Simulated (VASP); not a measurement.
Computed with PBE GGA, VASP's PBE PAW potentials (set 64) (plane waves; VASP).

The input files of a VASP run:

File POSCAR:
```
PbI2
15.3416730
  0.1524749377  -0.2640943501   0.0000000000
  0.1524749377   0.2640943501   0.0000000000
  0.0000000000   0.0000000000   0.4999999959
Pb I
1 2
Cartesian
  0.0000000000   0.0000000000   0.0000000000
  0.1524749377   0.0880316261   0.1212214172
  0.1524749377  -0.0880316261   0.3787785787
```

### KPOINTS
```
k-points along high-symmetry lines
10
Line-mode
Reciprocal
  0.000000   0.000000   0.000000 ! GAMMA
  0.500000  -0.000000   0.000000 ! M

  0.500000  -0.000000   0.000000 ! M
  0.333333   0.333333   0.000000 ! K

  0.333333   0.333333   0.000000 ! K
  0.000000   0.000000   0.000000 ! GAMMA

  0.000000   0.000000   0.000000 ! GAMMA
  0.000000   0.000000   0.500000 ! A

  0.000000   0.000000   0.500000 ! A
  0.500000  -0.000000   0.500000 ! L

  0.500000  -0.000000   0.500000 ! L
  0.333333   0.333333   0.500000 ! H

  0.333333   0.333333   0.500000 ! H
  0.000000   0.000000   0.500000 ! A

  0.500000  -0.000000   0.500000 ! L
  0.500000  -0.000000   0.000000 ! M

  0.333333   0.333333   0.500000 ! H
  0.333333   0.333333   0.000000 ! K
```

INCAR:
```
ISMEAR = 0   ! Gaussian
LMAXMIX = 4
LORBIT = 11   ! lm-projected
SYSTEM = PbI2
LCHARG = .FALSE.
LWAVE = .FALSE.
LREAL = .FALSE.
EDIFF = 1E-7
ALGO = Normal
PREC = Accurate
ICHARG = 11
GGA = PE   ! PBE
ENCUT = 400   ! plane-wave cut-off (eV)
LASPH = .TRUE.   ! aspherical one-centre terms
SIGMA = 0.05   ! width (eV)
NELM = 100   ! most electronic steps
```

POTCAR, in this order: Pb_d I (PBE.64 set). Program: vasp_std. Read from the step before: CHGCAR.

Output of the run:

OSZICAR:
```
       N       E                     dE             d eps       ncg     rms          rms(c)
DAV:   1     0.213959975234E+03    0.21396E+03   -0.10296E+04  3248   0.109E+03
DAV:   2     0.101937869295E+02   -0.20377E+03   -0.19977E+03  4006   0.299E+02
DAV:   3    -0.766669198956E+01   -0.17860E+02   -0.17665E+02  4058   0.985E+01
DAV:   4    -0.824760277764E+01   -0.58091E+00   -0.58037E+00  4222   0.243E+01
DAV:   5    -0.825976157989E+01   -0.12159E-01   -0.12158E-01  4098   0.274E+00
DAV:   6    -0.826028939976E+01   -0.52782E-03   -0.52781E-03  4440   0.536E-01
DAV:   7    -0.826029617738E+01   -0.67776E-05   -0.67776E-05  4098   0.557E-02
DAV:   8    -0.826029633662E+01   -0.15924E-06   -0.15926E-06  4404   0.908E-03
DAV:   9    -0.826029633787E+01   -0.12533E-08   -0.12402E-08  2806   0.904E-04
   1 F= -.82602963E+01 E0= -.82602963E+01  d E =-.336063E-17
```

OUTCAR:
```
 val. band max:        1.1565784862   @ k =   0.0741   0.0741   0.5000

 cond. band min:       3.5810341731   @ k =   0.0000   0.0000   0.5000



 k-point     1 :       0.0000    0.0000    0.0000
  band No.  band energies     occupation
      1     -14.7595      2.00000
      2     -14.7595      2.00000
      3     -14.7545      2.00000
      4     -14.7460      2.00000
      5     -14.7460      2.00000
      6     -10.4666      2.00000
      7      -9.9351      2.00000
      8      -5.3957      2.00000
      9       0.4209      2.00000
     10       0.4209      2.00000
     11       0.4610      2.00000
     12       0.5979      2.00000
     13       0.5985      2.00000
     14       0.5985      2.00000
     15       3.7268      0.00000
     16       4.6125      0.00000
     17       4.6125      0.00000
     18       7.2834      0.00000

 k-point     2 :       0.0556    0.0000    0.0000
  band No.  band energies     occupation
      1     -14.7603      2.00000
      2     -14.7592      2.00000
      3     -14.7543      2.00000
      4     -14.7462      2.00000
      5     -14.7459      2.00000
      6     -10.4548      2.00000
      7      -9.9293      2.00000
      8      -5.4071      2.00000
      9       0.1282      2.00000
     10       0.3610      2.00000
     11       0.4797      2.00000
     12       0.6288      2.00000
     13       0.6297      2.00000
     14       0.7427      2.00000
     15       3.8122      0.00000
     16       4.5591      0.00000
     17       4.6392      0.00000
     18       7.4154      0.00000

 k-point     3 :       0.1111    0.0000    0.0000
  band No.  band energies     occupation
      1     -14.7628      2.00000
      2     -14.7586      2.00000
      3     -14.7535      2.00000
      4     -14.7465      2.00000
      5     -14.7454      2.00000
      6     -10.4199      2.00000
      7      -9.9128      2.00000
      8      -5.4413      2.00000
      9      -0.1840      2.00000
     10       0.2384      2.00000
...
```

The density is held fixed in this step, so its total energy and stress have no physical meaning. Without a dispersion term in the relaxation, distances and binding between the weakly bound layers, chains or molecules are unreliable, and so is what depends on them. Unless said otherwise, spin-orbit coupling is left out, though it shifts the bands of the heavy elements here.

The compound is PbI2 in the 1T layered structure. It was relaxed first, which changed the volume by +16 %.
